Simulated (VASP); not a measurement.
Level of theory: LDA (Ceperley-Alder, Perdew-Zunger), VASP's LDA PAW potentials (set 64) (plane waves; VASP 6.6.1).

Input for VASP

INCAR:
```
# general
SYSTEM  = MnSb
PREC    = Accurate
ENCUT   = 520
LREAL   = .FALSE.
LASPH   = .TRUE.

# electronic loop
EDIFF   = 1E-6
NELM    = 100
ALGO    = Normal
LMAXMIX = 4

# smearing
ISMEAR  = 1
SIGMA   = 0.1

# spin
ISPIN   = 2
MAGMOM  = 3.6 3.6 0.0 0.0

# ions
IBRION  = 2
NSW     = 60
ISIF    = 3
EDIFFG  = -0.02

# output
LWAVE   = .FALSE.
LCHARG  = .FALSE.
LORBIT  = 10
```

POSCAR:
```
MnSb
1
    1.9426989249    -3.3648533093     0.0000000000
    1.9426989249     3.3648533093     0.0000000000
   -0.0000000000    -0.0000000000     5.2728550610
Mn Sb
2 2
Direct
  0.0000000000   0.0000000000   0.5000000000
  0.0000000000   0.0000000000   0.0000000000
  0.3333330000   0.6666670000   0.2500000000
  0.6666670000   0.3333330000   0.7500000000
```

KPOINTS:
```
Automatic
0
G
  8 8 5
```

POTCAR, in this order: Mn_pv Sb (LDA.64 set). Program: vasp_std.

The resulting files:

### OUTCAR
```
 ion  position               nearest neighbor table
   1  0.000  0.000  0.500-   3 2.60   4 2.60   4 2.60   3 2.60   4 2.60   3 2.60   2 2.64   2 2.64
  LATTYP: Found a hexagonal cell.
 ALAT       =     3.8853979083
 C/A-ratio  =     1.3570952539
 Subroutine PRICEL returns:
 Original cell was already a primitive cell.
 Subroutine GETGRP returns: Found 24 space group operations
The static configuration has the point symmetry D_3d.
 The point group associated with its full space group is D_6h.
The dynamic configuration has the point symmetry D_3d.
The overall configuration has the point symmetry D_3d.
 Subroutine INISYM returns: Found 24 space group operations
 Subroutine IBZKPT returns following result:
 Found     30 irreducible k-points:

 Following reciprocal coordinates:
            Coordinates               Weight
  0.000000  0.000000  0.000000      1.000000
  0.125000 -0.000000  0.000000      6.000000
  0.250000 -0.000000  0.000000      6.000000
  0.375000 -0.000000  0.000000      6.000000
  0.500000 -0.000000  0.000000      3.000000
  0.125000  0.125000  0.000000      6.000000
  0.250000  0.125000  0.000000     12.000000
  0.375000  0.125000  0.000000     12.000000
  0.250000  0.250000  0.000000      6.000000
  0.375000  0.250000  0.000000      6.000000
  0.000000  0.000000  0.200000      2.000000
  0.125000 -0.000000  0.200000     12.000000
  0.250000 -0.000000  0.200000     12.000000
  0.375000 -0.000000  0.200000     12.000000
  0.500000 -0.000000  0.200000      6.000000
  0.125000  0.125000  0.200000     12.000000
  0.250000  0.125000  0.200000     24.000000
  0.375000  0.125000  0.200000     24.000000
  0.250000  0.250000  0.200000     12.000000
  0.375000  0.250000  0.200000     12.000000
  0.000000  0.000000  0.400000      2.000000
  0.125000 -0.000000  0.400000     12.000000
  0.250000 -0.000000  0.400000     12.000000
  0.375000 -0.000000  0.400000     12.000000
  0.500000 -0.000000  0.400000      6.000000
  0.125000  0.125000  0.400000     12.000000
  0.250000  0.125000  0.400000     24.000000
  0.375000  0.125000  0.400000     24.000000
  0.250000  0.250000  0.400000     12.000000
  0.375000  0.250000  0.400000     12.000000
   k-points           NKPTS =     30   k-points in BZ     NKDIM =     30   number of bands    NBANDS=     26
   number of dos      NEDOS =    301   number of ions     NIONS =      4
   total plane-waves  NPLWV =  36000
   dimension x,y,z NGX =    30 NGY =   30 NGZ =   40
   dimension x,y,z NGXF=    60 NGYF=   60 NGZF=   80
   ions per type =               2   2
   PREC   = accura    normal or accurate (medium, high low for compatibility)
   ISTART =      0    job   : 0-new  1-cont  2-samecut
   ICHARG =      2    charge: 1-file 2-atom 10-const
   ISPIN  =      2    spin polarized calculation?
   LNONCOLLINEAR =      F non collinear calculations
   LSORBIT =      F    spin-orbit coupling
   INIWAV =      1    electr: 0-lowe 1-rand  2-diag
   ENCUT  =  520.0 eV  38.22 Ry    6.18 a.u.   7.22  7.22  9.80*2*pi/ulx,y,z
   NELM   =    100;   NELMIN=  2; NELMDL= -5     # of ELM steps
   EDIFF  = 0.1E-05   stopping-criterion for ELM
   LREAL  =      F    real-space projection
   NLSPLINE    = F    spline interpolate recip. space projectors
   LMAXMIX     =    4 max onsite mixed and CHGCAR
   VOSKOWN=      0    Vosko Wilk Nusair interpolation
   EDIFFG = -.2E-01   stopping-criterion for IOM
   NSW    =     60    number of steps for IOM
   NBLOCK =      1;   KBLOCK =     60    inner block; outer block
   IBRION =      2    ionic relax: 0-MD 1-quasi-New 2-CG
   NFREE  =      1    steps in history (QN), initial steepest desc. (CG)
   ISIF   =      3    stress and relaxation
   ISYM   =      2    0-nonsym 1-usesym 2-fastsym
...
```

### OSZICAR
```
       N       E                     dE             d eps       ncg     rms          rms(c)
DAV:   1     0.330659670768E+03    0.33066E+03   -0.18981E+04  3408   0.143E+03
DAV:   2    -0.126872078478E+02   -0.34335E+03   -0.33253E+03  3210   0.401E+02
DAV:   3    -0.305165825458E+02   -0.17829E+02   -0.17283E+02  3684   0.102E+02
DAV:   4    -0.309097874456E+02   -0.39320E+00   -0.39188E+00  3426   0.149E+01
DAV:   5    -0.309185573485E+02   -0.87699E-02   -0.87683E-02  3600   0.249E+00    0.181E+01
DAV:   6    -0.316471106657E+02   -0.72855E+00   -0.22170E+01  3370   0.504E+01    0.154E+01
DAV:   7    -0.295437364421E+02    0.21034E+01   -0.98896E+00  3292   0.359E+01    0.594E+00
DAV:   8    -0.294806796198E+02    0.63057E-01   -0.54273E-01  3232   0.470E+00    0.198E+00
DAV:   9    -0.294609990080E+02    0.19681E-01   -0.67962E-02  3402   0.247E+00    0.681E-01
DAV:  10    -0.294607379006E+02    0.26111E-03   -0.40014E-03  3308   0.593E-01    0.346E-01
DAV:  11    -0.294602437533E+02    0.49415E-03   -0.12968E-03  3574   0.281E-01    0.109E-01
DAV:  12    -0.294602607264E+02   -0.16973E-04   -0.11670E-04  3314   0.931E-02    0.561E-02
DAV:  13    -0.294602530802E+02    0.76462E-05   -0.19921E-05  3482   0.332E-02    0.233E-02
DAV:  14    -0.294602531707E+02   -0.90508E-07   -0.29863E-06  2930   0.170E-02
   1 F= -.29460253E+02 E0= -.29459048E+02  d E =-.294603E+02  mag=     4.2024
       N       E                     dE             d eps       ncg     rms          rms(c)
DAV:   1    -0.299100535205E+02   -0.44980E+00   -0.48459E+00  3244   0.268E+01    0.652E+00
DAV:   2    -0.302188278028E+02   -0.30877E+00   -0.64283E+00  3362   0.283E+01    0.807E+00
DAV:   3    -0.294681909788E+02    0.75064E+00   -0.18175E+00  3316   0.152E+01    0.806E-01
DAV:   4    -0.294650565541E+02    0.31344E-02   -0.76114E-02  3204   0.149E+00    0.667E-01
DAV:   5    -0.294609681855E+02    0.40884E-02   -0.11762E-02  3470   0.987E-01    0.187E-01
DAV:   6    -0.294608974915E+02    0.70694E-04   -0.44738E-04  3370   0.167E-01    0.790E-02
DAV:   7    -0.294608759124E+02    0.21579E-04   -0.89764E-05  3244   0.839E-02    0.333E-02
DAV:   8    -0.294608734560E+02    0.24564E-05   -0.12754E-05  3468   0.292E-02    0.138E-02
DAV:   9    -0.294608741881E+02   -0.73208E-06   -0.21640E-06  2540   0.123E-02
   2 F= -.29460874E+02 E0= -.29460286E+02  d E =-.621017E-03  mag=     4.2982
       N       E                     dE             d eps       ncg     rms          rms(c)
DAV:   1    -0.295604897315E+02   -0.99616E-01   -0.10713E+00  3252   0.124E+01    0.299E+00
DAV:   2    -0.296091367959E+02   -0.48647E-01   -0.11983E+00  3326   0.124E+01    0.361E+00
DAV:   3    -0.294655323646E+02    0.14360E+00   -0.38510E-01  3308   0.732E+00    0.462E-01
DAV:   4    -0.294648368686E+02    0.69550E-03   -0.14162E-02  3164   0.540E-01    0.285E-01
DAV:   5    -0.294639656814E+02    0.87119E-03   -0.26653E-03  3406   0.502E-01    0.818E-02
DAV:   6    -0.294639533153E+02    0.12366E-04   -0.11064E-04  3214   0.104E-01    0.485E-02
DAV:   7    -0.294639449343E+02    0.83811E-05   -0.16549E-05  3360   0.351E-02    0.117E-02
DAV:   8    -0.294639455754E+02   -0.64115E-06   -0.86567E-07  1760   0.878E-03
   3 F= -.29463946E+02 E0= -.29463178E+02  d E =-.369240E-02  mag=     4.2632
       N       E                     dE             d eps       ncg     rms          rms(c)
DAV:   1    -0.294639922744E+02   -0.47340E-04   -0.53641E-04  3276   0.279E-01    0.668E-02
DAV:   2    -0.294640225747E+02   -0.30300E-04   -0.62842E-04  3340   0.284E-01    0.834E-02
DAV:   3    -0.294639455155E+02    0.77059E-04   -0.19507E-04  3320   0.164E-01    0.873E-03
DAV:   4    -0.294639451482E+02    0.36725E-06   -0.71412E-06  3106   0.122E-02
   4 F= -.29463945E+02 E0= -.29463170E+02  d E =-.369198E-02  mag=     4.2621
       N       E                     dE             d eps       ncg     rms          rms(c)
DAV:   1    -0.294921218200E+02   -0.28176E-01   -0.32049E-01  3256   0.680E+00    0.165E+00
DAV:   2    -0.295080849925E+02   -0.15963E-01   -0.36749E-01  3326   0.689E+00    0.200E+00
DAV:   3    -0.294634874306E+02    0.44598E-01   -0.11664E-01  3318   0.402E+00    0.236E-01
DAV:   4    -0.294632486540E+02    0.23878E-03   -0.41842E-03  3168   0.292E-01    0.159E-01
DAV:   5    -0.294629916749E+02    0.25698E-03   -0.77326E-04  3426   0.270E-01    0.409E-02
DAV:   6    -0.294629891886E+02    0.24863E-05   -0.26266E-05  3184   0.462E-02    0.245E-02
DAV:   7    -0.294629869261E+02    0.22625E-05   -0.49400E-06  3304   0.187E-02    0.662E-03
DAV:   8    -0.294629871202E+02   -0.19408E-06   -0.26118E-07  1650   0.521E-03
   5 F= -.29462987E+02 E0= -.29462006E+02  d E =-.273395E-02  mag=     4.2368
       N       E                     dE             d eps       ncg     rms          rms(c)
DAV:   1    -0.294884400856E+02   -0.25453E-01   -0.26495E-01  3250   0.622E+00    0.152E+00
DAV:   2    -0.295046040586E+02   -0.16164E-01   -0.32943E-01  3326   0.650E+00    0.188E+00
DAV:   3    -0.294643557857E+02    0.40248E-01   -0.99770E-02  3310   0.368E+00    0.194E-01
DAV:   4    -0.294641726429E+02    0.18314E-03   -0.37970E-03  3174   0.306E-01    0.155E-01
DAV:   5    -0.294639370643E+02    0.23558E-03   -0.74352E-04  3448   0.248E-01    0.394E-02
DAV:   6    -0.294639330392E+02    0.40251E-05   -0.22599E-05  3208   0.344E-02    0.245E-02
DAV:   7    -0.294639315284E+02    0.15108E-05   -0.55266E-06  3242   0.171E-02    0.771E-03
DAV:   8    -0.294639315121E+02    0.16277E-07   -0.51640E-07  1644   0.538E-03
   6 F= -.29463932E+02 E0= -.29463139E+02  d E =-.367834E-02  mag=     4.2599
       N       E                     dE             d eps       ncg     rms          rms(c)
DAV:   1    -0.294640106473E+02   -0.79119E-04   -0.78698E-04  3256   0.338E-01    0.816E-02
DAV:   2    -0.294640551202E+02   -0.44473E-04   -0.92174E-04  3334   0.344E-01    0.101E-01
DAV:   3    -0.294639415814E+02    0.11354E-03   -0.28809E-04  3314   0.199E-01    0.111E-02
DAV:   4    -0.294639410785E+02    0.50291E-06   -0.10678E-05  3178   0.150E-02    0.827E-03
DAV:   5    -0.294639404914E+02    0.58713E-06   -0.19260E-06  2030   0.134E-02
   7 F= -.29463940E+02 E0= -.29463157E+02  d E =-.368732E-02  mag=     4.2613
       N       E                     dE             d eps       ncg     rms          rms(c)
DAV:   1    -0.294650242397E+02   -0.10832E-02   -0.22462E-02  3214   0.115E+00    0.229E-01
DAV:   2    -0.294643359168E+02    0.68832E-03   -0.14667E-03  3476   0.409E-01    0.128E-01
DAV:   3    -0.294642382793E+02    0.97637E-04   -0.83021E-04  3306   0.330E-01    0.985E-02
DAV:   4    -0.294641323091E+02    0.10597E-03   -0.25465E-04  3424   0.170E-01    0.186E-02
DAV:   5    -0.294641314096E+02    0.89947E-06   -0.13942E-05  3216   0.267E-02    0.804E-03
DAV:   6    -0.294641301352E+02    0.12744E-05   -0.79887E-07  1736   0.876E-03    0.459E-03
DAV:   7    -0.294641298947E+02    0.24048E-06   -0.46411E-07  1632   0.556E-03
   8 F= -.29464130E+02 E0= -.29463383E+02  d E =-.189403E-03  mag=     4.2620
```

**OUTCAR**
```
------------------------ aborting loop because EDIFF is reached ----------------------------------------
  FORCE on cell =-STRESS in cart. coord.  units (eV):
  Direction    XX          YY          ZZ          XY          YZ          ZX
  --------------------------------------------------------------------------------------
  Total        0.0504212      0.0504212     -0.0582781      0.0000000      0.0000000      0.0000000
  in kB        1.1585662      1.1585663     -1.3390997      0.0000000      0.0000000      0.0000000
  external PRESSURE =       0.3260109 kB  Pullay stress =       0.0000000 kB
  volume of cell :       69.73
      direct lattice vectors                 reciprocal lattice vectors
     1.951957561 -3.380889738 -0.000000000     0.256153110 -0.147890064  0.000000000
     1.951957561  3.380889738  0.000000000     0.256153110  0.147890064  0.000000000
     0.000000000  0.000000000  5.282887682     0.000000000 -0.000000000  0.189290415
 POSITION                                       TOTAL-FORCE (eV/Angst)
 -----------------------------------------------------------------------------------
      1.95196      3.38089      2.64144        -0.000000      0.000000      0.000000
      1.95196      3.38089      5.28289        -0.000000      0.000000      0.000000
      1.95196      1.12697      1.32072         0.000000     -0.000000      0.000000
      1.95196     -1.12697      3.96217        -0.000000     -0.000000     -0.000000
 -----------------------------------------------------------------------------------
    total drift:                                0.000000      0.000000      0.000000
  FREE ENERGIE OF THE ION-ELECTRON SYSTEM (eV)
  ---------------------------------------------------
  free  energy   TOTEN  =       -29.4641298947 eV

  energy  without entropy=      -29.4618877741  energy(sigma->0) =      -29.46338252

 total charge

# of ion       s       p       d       tot
------------------------------------------
    1        0.320   6.287   5.258  11.864
    2        0.320   6.287   5.258  11.864
    3        1.120   1.349   0.084   2.554
    4        1.120   1.349   0.084   2.554
--------------------------------------------------
tot          2.880  15.272  10.684  28.836

 magnetization (x)

# of ion       s       p       d       tot
------------------------------------------
    1        0.018   0.017   2.108   2.144
    2        0.018   0.017   2.108   2.144
    3       -0.009  -0.076   0.006  -0.079
    4       -0.009  -0.076   0.006  -0.079
--------------------------------------------------
tot          0.019  -0.117   4.227   4.128

 reached required accuracy - stopping structural energy minimisation
```
(Selected blocks of OUTCAR.)

CONTCAR:
```
MnSb
   1.00000000000000
     1.9519575608598623   -3.3808897381585408   -0.0000000000000000
     1.9519575608598623    3.3808897381585408    0.0000000000000000
     0.0000000000000000    0.0000000000000000    5.2828876824714213
  Mn              Sb
     2     2
Direct
     0.0000000000000000    1.0000000000000000    0.5000000000000000
     0.0000000000000000    1.0000000000000000    1.0000000000000000
     0.3333330000000032    0.6666669999999968    0.2500000000000000
     0.6666669999999968    0.3333330000000032    0.7500000000000000
```

The moments were started parallel, and other spin orders were not tried in this run.

The compound is MnSb in the NiAs type structure. This run relaxes it. Symmetry was kept, so distortions that lower it aren't found. The start is the result of an earlier pass.
